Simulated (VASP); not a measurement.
# WS2 (Tungstenite): the relaxed cell at several levels, part 3 of 4

Which functional gives the lattice of WS2 (Tungstenite) as experiment finds it, and is a dearer one worth its cost? The start is a cell from a database of measured crystal structures.

VASP 6.6.1, plane waves and PAW; the level of theory is named at each step.

So far. Step 3 (Relaxation with PBEsol): It ends at 18.03 Å³/atom, +2.0 % from the start, with 0.02 GPa left. The conventional cell has a = 3.142 and c = 12.656 Å. Step 4 (Relaxation with PBE): It ends at 21.01 Å³/atom, +18.8 % from the start, with -0.02 GPa left. The conventional cell has a = 3.183 and c = 14.368 Å. That is more than most functionals err by.

**5. Relaxation with r2SCAN**

This step: r2SCAN; plane waves and PAW (W, S) (VASP 6.6.1).

r2SCAN adds the kinetic-energy density, costs more than a GGA and is run with LASPH.

The input, INCAR:

```
SYSTEM = WS2
PREC = Accurate
ENCUT = 520
EDIFF = 1E-06
NELM = 100
ISMEAR = -1
SIGMA = 0.05
LREAL = .FALSE.
ALGO = Normal
METAGGA = R2SCAN
LASPH = .TRUE.
NBANDS = 24
LORBIT = 11
LWAVE = .FALSE.
LCHARG = .FALSE.
KPAR = 4
IBRION = 2
NSW = 60
ISIF = 3
EDIFFG = -0.01
```

The input, POSCAR:

```
WS2
1.0
    3.1532000000      0.0000000000      0.0000000000
   -1.5766000000      2.7307513032      0.0000000000
    0.0000000000      0.0000000000     12.3230000000
W S
2 4
Direct
    0.3333333333      0.6666666667      0.2500000000
    0.6666666667      0.3333333333      0.7500000000
    0.3333333333      0.6666666667      0.6225000000
    0.6666666667      0.3333333333      0.1225000000
    0.3333333333      0.6666666667      0.8775000000
    0.6666666667      0.3333333333      0.3775000000
```

The input, KPOINTS:

```
Automatic mesh
0
Gamma
10 10 3
0 0 0
```

Potentials, in the order of the species: W and S (PBE family, release 64).

The run is started by

```bash
mpirun -np 4 vasp_std
```

The log of the run:

```text
[banner, memory and clock lines left out]
running    4 mpi-ranks, on    1 nodes
[...]
[... a notice as in an earlier step ...]

 LDA part: xc-table for (None), standard interpolation
 POSCAR, INCAR and KPOINTS ok, starting setup
[...]
entering main loop
       N       E                     dE             d eps       ncg     rms          rms(c)
DAV:   1     0.968548112592E+02    0.96855E+02   -0.16777E+04  1344   0.137E+03
DAV:   2    -0.131892559879E+03   -0.22875E+03   -0.22117E+03  1872   0.295E+02
DAV:   3    -0.146744840006E+03   -0.14852E+02   -0.14763E+02  1816   0.725E+01
DAV:   4    -0.147029561862E+03   -0.28472E+00   -0.28423E+00  1824   0.113E+01
[...]
DAV:  12    -0.140299577463E+03   -0.76733E-04   -0.46333E-04  1712   0.131E-01    0.600E-02
DAV:  13    -0.140299581713E+03   -0.42497E-05   -0.65083E-05  1704   0.570E-02    0.439E-02
DAV:  14    -0.140299581802E+03   -0.89623E-07   -0.27477E-06  1552   0.110E-02
   1 F= -.14029958E+03 E0= -.14029958E+03  d E =-.140300E+03
[... from here on, the cycles between the ionic steps are left out ...]
   2 F= -.14031073E+03 E0= -.14031073E+03  d E =-.111452E-01
   3 F= -.14031360E+03 E0= -.14031360E+03  d E =-.140195E-01
   4 F= -.14031912E+03 E0= -.14031912E+03  d E =-.551907E-02
   5 F= -.14032066E+03 E0= -.14032066E+03  d E =-.706152E-02
   6 F= -.14033015E+03 E0= -.14033015E+03  d E =-.948997E-02
   7 F= -.14034710E+03 E0= -.14034710E+03  d E =-.264385E-01
   8 F= -.14034872E+03 E0= -.14034872E+03  d E =-.280600E-01
   9 F= -.14035122E+03 E0= -.14035122E+03  d E =-.305617E-01
  10 F= -.14035157E+03 E0= -.14035157E+03  d E =-.309033E-01
  11 F= -.14034751E+03 E0= -.14034751E+03  d E =0.405585E-02
  12 F= -.14035183E+03 E0= -.14035183E+03  d E =-.264865E-03
  13 F= -.14035168E+03 E0= -.14035168E+03  d E =0.152080E-03
  14 F= -.14035191E+03 E0= -.14035191E+03  d E =-.834003E-04
[...]
reached required accuracy - stopping structural energy minimisation
```

Run time: 22 min. Hardware: 4 MPI ranks of AMD EPYC 7R43, shared host; peak memory 0.99 GiB.

OUTCAR, selected parts (step 5):

```text
  Total        0.0194784      0.0194784      0.0048154     -0.0000000      0.0000000      0.0000000
  in kB        0.2745661      0.2745661      0.0678778     -0.0000000      0.0000000      0.0000000
  external PRESSURE =       0.2056700 kB  Pullay stress =       0.0000000 kB

 POSITION                                       TOTAL-FORCE (eV/Angst)
 -----------------------------------------------------------------------------------
     -0.00000      1.83338      3.25388         0.000000     -0.000000      0.000000
      1.58775      0.91669      9.76165        -0.000000     -0.000000      0.000000
     -0.00000      1.83338      8.20309        -0.000000     -0.000000      0.000053
      1.58775      0.91669      1.69532        -0.000000     -0.000000      0.000053
     -0.00000      1.83338     11.32021         0.000000      0.000000     -0.000053
      1.58775      0.91669      4.81244        -0.000000      0.000000     -0.000053
 -----------------------------------------------------------------------------------
    total drift:                               -0.000000      0.000000     -0.000000

  FREE ENERGIE OF THE ION-ELECTRON SYSTEM (eV)
  ---------------------------------------------------
  free  energy   TOTEN  =      -140.3519144190 eV

  energy  without entropy=     -140.3519143967  energy(sigma->0) =     -140.35191441

[... 2 parts as in an earlier step ...]

[... 2 further parts left out ...]
[key lines of the parts left out:]
E-fermi :   6.0143
```

The bonds form layers, held to each other by dispersion, which r2SCAN holds only at short range, so the spacing between them may come out too wide.

Relaxation path:

| step | energy less that of the first step (eV) | largest force (eV/Å) | pressure (GPa) | volume (Å³) |
| --- | --- | --- | --- | --- |
| 1 | 0.0000 | 0.2076 | 1.61 | 106.11 |
| 2 | -0.0111 | 0.3389 | -1.64 | 108.86 |
| 3 | -0.0140 | 0.2987 | -0.65 | 107.99 |
| 4 | -0.0195 | 0.0971 | 0.89 | 108.29 |
| 5 | -0.0211 | 0.0309 | 0.41 | 108.19 |
| 6 | -0.0306 | 0.0242 | 0.27 | 108.99 |
| 7 | -0.0475 | 0.0021 | 0.05 | 111.36 |
| 8 | -0.0491 | 0.0695 | 0.18 | 116.09 |
| 9 | -0.0516 | 0.0592 | 0.14 | 114.57 |
| 10 | -0.0520 | 0.0538 | 0.14 | 113.72 |
| 11 | -0.0479 | 0.2129 | -1.16 | 114.05 |
| 12 | -0.0522 | 0.0010 | -0.12 | 113.79 |
| 13 | -0.0521 | 0.0015 | 0.22 | 113.46 |
| 14 | -0.0523 | 0.0001 | 0.02 | 113.66 |

| conventional cell, symmetrised | before | after | change |
| --- | --- | --- | --- |
| a (Å) | 3.153 | 3.176 | +0.7 % |
| b (Å) | 3.153 | 3.176 | +0.7 % |
| c (Å) | 12.323 | 13.016 | +5.6 % |
| volume (Å³/atom) | 17.68 | 18.94 | +7.1 % |

The atoms that moved most (Å, as changes of fractional coordinates times the final cell):

| atom | dx | dy | dz | length |
| --- | --- | --- | --- | --- |
| S4 | 0.000 | 0.000 | 0.101 | 0.101 |
| S6 | 0.000 | 0.000 | -0.101 | 0.101 |
| S3 | 0.000 | 0.000 | 0.101 | 0.101 |
| S5 | 0.000 | 0.000 | -0.101 | 0.101 |

Final coordinates:

```xyz
6
Lattice="3.1755 0.0000 0.0000 -1.5878 2.7501 0.0000 0.0000 0.0000 13.0155" Properties=species:S:1:pos:R:3 pbc="T T T"
W     0.0000    1.8334    3.2539
W     1.5878    0.9167    9.7617
S     0.0000    1.8334    8.2031
S     1.5878    0.9167    1.6953
S     0.0000    1.8334   11.3202
S     1.5878    0.9167    4.8124
```

It ends at 18.94 Å³/atom, +7.1 % from the start, with 0.02 GPa left. The conventional cell has a = 3.176 and c = 13.016 Å.

**6. Relaxation with PBE + D3(BJ)**

This step: PBE with D3(BJ); plane waves and PAW (W, S) (VASP 6.6.1).

A dispersion term adds the long-range attraction that semilocal functionals lack. D3 with Becke-Johnson damping keeps a finite attraction at short range.

INCAR, as its differences from that of step 5:

```diff
@@ -9,5 +9,6 @@
 ALGO = Normal
-METAGGA = R2SCAN
+GGA = PE
+IVDW = 12
+NBANDS = 24
 LASPH = .TRUE.
-NBANDS = 24
 LORBIT = 11
```

POSCAR is that of step 5.

KPOINTS is that of step 5.

The run is started by

```bash
mpirun -np 4 vasp_std
```

The log of the run:

```text
[... set-up lines as in an earlier step ...]
 entering main loop
       N       E                     dE             d eps       ncg     rms          rms(c)
[... 14 cycles as in an earlier step ...]
   1 F= -.49900343E+02 E0= -.49900343E+02  d E =-.499003E+02
[... from here on, the cycles between the ionic steps are left out ...]
   2 F= -.49901652E+02 E0= -.49901651E+02  d E =-.130871E-02
   3 F= -.49901665E+02 E0= -.49901664E+02  d E =-.132154E-02
   4 F= -.49902462E+02 E0= -.49902461E+02  d E =-.797196E-03
   5 F= -.49903826E+02 E0= -.49903826E+02  d E =-.216183E-02
   6 F= -.49903941E+02 E0= -.49903940E+02  d E =-.227629E-02
   7 F= -.49904969E+02 E0= -.49904968E+02  d E =-.102801E-02
   8 F= -.49906717E+02 E0= -.49906716E+02  d E =-.277585E-02
   9 F= -.49906822E+02 E0= -.49906821E+02  d E =-.288099E-02
  10 F= -.49906817E+02 E0= -.49906816E+02  d E =-.287580E-02
  11 F= -.49906859E+02 E0= -.49906858E+02  d E =-.418930E-04
  12 F= -.49906863E+02 E0= -.49906862E+02  d E =-.462387E-04
  13 F= -.49906882E+02 E0= -.49906882E+02  d E =-.195735E-04
 trial-energy change:   -0.000020  1 .order   -0.000020   -0.000031   -0.000009
 step:   0.7559(harm=  0.7559)  dis= 0.00053  next Energy=   -49.906884 (dE=-0.216E-04)
 reached required accuracy - stopping structural energy minimisation
```

Run time: 3.6 min. Hardware: 4 MPI ranks; peak memory 1 GiB; 14 min of CPU time.

Parts of OUTCAR (step 6):

```text
 Edisp (eV)   -2.62771

 Edisp (eV)   -2.62740

  Total       0.01198     0.01198     0.00919     0.00000    -0.00000     0.00000
  in kB       0.18466     0.18466     0.14159     0.00000    -0.00000     0.00000
  external pressure =        0.17 kB  Pullay stress =        0.00 kB

 POSITION                                       TOTAL-FORCE (eV/Angst)
 -----------------------------------------------------------------------------------
     -0.00000      1.81781      3.02770         0.000000      0.000000      0.000000
      1.57427      0.90891      9.08309         0.000000     -0.000000      0.000000
     -0.00000      1.81781      7.50922        -0.000000     -0.000000      0.004552
      1.57427      0.90891      1.45382        -0.000000     -0.000000      0.004552
     -0.00000      1.81781     10.65697         0.000000      0.000000     -0.004552
      1.57427      0.90891      4.60157         0.000000      0.000000     -0.004552
 -----------------------------------------------------------------------------------
    total drift:                               -0.000000      0.000000     -0.000000

  FREE ENERGIE OF THE ION-ELECTRON SYSTEM (eV)
  ---------------------------------------------------
  free  energy   TOTEN  =       -49.9068824393 eV

  energy  without entropy=      -49.9068809779  energy(sigma->0) =      -49.90688171

[... 2 parts as in an earlier step ...]

[... 2 further parts left out ...]
[key lines of the parts left out:]
E-fermi :   7.1159
```

It ends at 17.33 Å³/atom, -2.0 % from the start, with 0.02 GPa left. The conventional cell has a = 3.149 and c = 12.111 Å. Against plain PBE, the dispersion term moves a by -1.1 % and c by -15.7 %.

**7. Relaxation with r2SCAN + rVV10**

This step: r2SCAN with rVV10; plane waves and PAW (W, S) (VASP 6.6.1).

LUSE_VDW switches on a nonlocal correlation term for dispersion.

INCAR, as its differences from that of step 6:

```diff
@@ -9,6 +9,9 @@
 ALGO = Normal
-GGA = PE
-IVDW = 12
+METAGGA = R2SCAN
+LUSE_VDW = .TRUE.
+IVDW_NL = 2
+BPARAM = 11.95
+CPARAM = 0.0093
+LASPH = .TRUE.
 NBANDS = 24
-LASPH = .TRUE.
 LORBIT = 11
```

POSCAR is that of step 6.

KPOINTS is that of step 6.

The run is started by

```bash
mpirun -np 4 vasp_std
```

The log of the run:

```text
[banner, memory and clock lines left out]
running    4 mpi-ranks, on    1 nodes
[...]
|                                                                             |
|               ----> ADVICE to this user running VASP <----                  |
|                                                                             |
|     You have switched on vdW-DFT.                                           |
|     This routine was written and supplied by Jiri Klimes. We recommend      |
|     that you carefully read and cite the following publications:            |
|       J. Klimes, D.R. Bowler, A. Michelides                                 |
|          J. Phys.: Cond Matt. 22 022201 (2010)                              |
|       J. Klimes, D.R. Bowler, A. Michelides                                 |
|          Phys. Rev. B. 83, 195131 (2011)                                    |
|     and references therein.                                                 |
|                                                                             |

[...]
Total rVV10 correction in eV:      0.6637167    47.2063435
Total rVV10 correction in eV:      0.6637167    47.2063435
Total rVV10 correction in eV:      0.6637167    47.2063435
Total rVV10 correction in eV:      0.6637167    47.2063435
Total rVV10 correction in eV:      0.6637267    47.2063435
Total rVV10 correction in eV:      0.6637267    47.2063435
Total rVV10 correction in eV:      0.6637267    47.2063435
Total rVV10 correction in eV:      0.6637267    47.2063435
   1 F= -.13963388E+03 E0= -.13963388E+03  d E =-.139634E+03
[... from here on, the cycles between the ionic steps are left out ...]
   2 F= -.13963841E+03 E0= -.13963841E+03  d E =-.452813E-02
   3 F= -.13963882E+03 E0= -.13963882E+03  d E =-.493994E-02
   4 F= -.13963902E+03 E0= -.13963902E+03  d E =-.201820E-03
   5 F= -.13963947E+03 E0= -.13963947E+03  d E =-.651061E-03
   6 F= -.13964063E+03 E0= -.13964063E+03  d E =-.116134E-02
   7 F= -.13964264E+03 E0= -.13964264E+03  d E =-.316733E-02
   8 F= -.13964103E+03 E0= -.13964103E+03  d E =-.155697E-02
   9 F= -.13964286E+03 E0= -.13964286E+03  d E =-.338711E-02
  10 F= -.13964112E+03 E0= -.13964112E+03  d E =0.174447E-02
  11 F= -.13964297E+03 E0= -.13964297E+03  d E =-.109455E-03
[...]
reached required accuracy - stopping structural energy minimisation
```

The job ended after 33 min (4 MPI ranks; peak memory 1.8 GiB).

Parts of OUTCAR (step 7):

```text
  Total       -0.0212454     -0.0212454      0.0114373     -0.0000000      0.0000000      0.0000000
  in kB       -0.3138526     -0.3138526      0.1689606     -0.0000000      0.0000000      0.0000000
  external PRESSURE =      -0.1529149 kB  Pullay stress =       0.0000000 kB

 POSITION                                       TOTAL-FORCE (eV/Angst)
 -----------------------------------------------------------------------------------
     -0.00000      1.82863      3.12096        -0.000000      0.000000      0.000000
      1.58364      0.91431      9.36289        -0.000000      0.000000      0.000000
     -0.00000      1.82863      7.80101         0.000000     -0.000000     -0.006524
      1.58364      0.91431      1.55908         0.000000     -0.000000     -0.006524
     -0.00000      1.82863     10.92477        -0.000000      0.000000      0.006524
      1.58364      0.91431      4.68284        -0.000000      0.000000      0.006524
 -----------------------------------------------------------------------------------
    total drift:                               -0.000000      0.000000     -0.000000

  FREE ENERGIE OF THE ION-ELECTRON SYSTEM (eV)
  ---------------------------------------------------
  free  energy   TOTEN  =      -139.6429690126 eV

  energy  without entropy=     -139.6429688562  energy(sigma->0) =     -139.64296893

[... 2 parts as in an earlier step ...]

[... 2 further parts left out ...]
[key lines of the parts left out:]
E-fermi :   6.5492
```

It ends at 18.08 Å³/atom, +2.2 % from the start, with -0.02 GPa left. The conventional cell has a = 3.167 and c = 12.484 Å. Against plain r2SCAN, the dispersion term moves a by -0.3 % and c by -4.1 %.

**8. Relaxation with PBEsol + D3(BJ)**

This step: PBEsol with D3(BJ); plane waves and PAW (W, S) (VASP 6.6.1).

INCAR, as its differences from that of step 7:

```diff
@@ -9,9 +9,6 @@
 ALGO = Normal
-METAGGA = R2SCAN
-LUSE_VDW = .TRUE.
-IVDW_NL = 2
-BPARAM = 11.95
-CPARAM = 0.0093
+GGA = PS
+IVDW = 12
+NBANDS = 24
 LASPH = .TRUE.
-NBANDS = 24
 LORBIT = 11
```

POSCAR is that of step 7.

KPOINTS is that of step 7.

The run is started by

```bash
mpirun -np 4 vasp_std
```

The log of the run:

```text
[... set-up lines as in an earlier step ...]
 entering main loop
       N       E                     dE             d eps       ncg     rms          rms(c)
[... 14 cycles as in an earlier step ...]
   1 F= -.52973845E+02 E0= -.52973845E+02  d E =-.529738E+02
[... from here on, the cycles between the ionic steps are left out ...]
   2 F= -.52811142E+02 E0= -.52811141E+02  d E =0.162703E+00
   3 F= -.53016847E+02 E0= -.53016846E+02  d E =-.430017E-01
   4 F= -.53032884E+02 E0= -.53032883E+02  d E =-.160370E-01
   5 F= -.53034890E+02 E0= -.53034889E+02  d E =-.180432E-01
   6 F= -.53049445E+02 E0= -.53049444E+02  d E =-.145554E-01
   7 F= -.53068176E+02 E0= -.53068171E+02  d E =-.332859E-01
   8 F= -.53069231E+02 E0= -.53069224E+02  d E =-.105532E-02
   9 F= -.53071545E+02 E0= -.53071539E+02  d E =-.336878E-02
  10 F= -.53071918E+02 E0= -.53071912E+02  d E =-.373358E-03
  11 F= -.53072231E+02 E0= -.53072226E+02  d E =-.686241E-03
[...]
reached required accuracy - stopping structural energy minimisation
```

Elapsed: 4.9 min, on 4 MPI ranks; peak memory 0.97 GiB; 19 min of CPU time.

From OUTCAR (step 8):

```text
 Edisp (eV)   -2.51282

 Edisp (eV)   -2.50306

  Total      -0.04597    -0.04597     0.04445    -0.00000     0.00000     0.00000
  in kB      -0.74630    -0.74630     0.72165    -0.00000     0.00000     0.00000
  external pressure =       -0.26 kB  Pullay stress =        0.00 kB

 POSITION                                       TOTAL-FORCE (eV/Angst)
 -----------------------------------------------------------------------------------
     -0.00000      1.79684      2.94149         0.000000     -0.000000      0.000000
      1.55611      0.89842      8.82447         0.000000      0.000000      0.000000
     -0.00000      1.79684      7.25202        -0.000000      0.000000      0.000273
      1.55611      0.89842      1.36904        -0.000000      0.000000      0.000273
     -0.00000      1.79684     10.39693         0.000000     -0.000000     -0.000273
      1.55611      0.89842      4.51395         0.000000     -0.000000     -0.000273
 -----------------------------------------------------------------------------------
    total drift:                               -0.000000      0.000000     -0.000000

  FREE ENERGIE OF THE ION-ELECTRON SYSTEM (eV)
  ---------------------------------------------------
  free  energy   TOTEN  =       -53.0722308935 eV

  energy  without entropy=      -53.0722207940  energy(sigma->0) =      -53.07222584

[... 2 parts as in an earlier step ...]

[... 2 further parts left out ...]
[key lines of the parts left out:]
E-fermi :   7.6379
```

It ends at 16.45 Å³/atom, -7.0 % from the start, with -0.03 GPa left. The conventional cell has a = 3.112 and c = 11.766 Å. Against plain PBEsol, the dispersion term moves a by -0.9 % and c by -7.0 %.

(Continued in part 4 of 4.)

[Lines on the potential files, build, host, timing and source positions are cut from VASP's logs without a mark.]

[Logs are printed without paths, hosts, clocks, repeated set-up lines and the standing remarks that a program may print on its own settings, such as how far it seeks lower states.]

[Hosts, paths, dates, database ids (printed as entryN), source tags and the programs' standing remarks are cut or masked in the printed files.]

[A measured line is paired with the nearest computed mode of its activity, which favours agreement.]

[In band tables of VASP the shares of atoms and orbitals are scaled to a sum of 1 inside the atoms' spheres.]
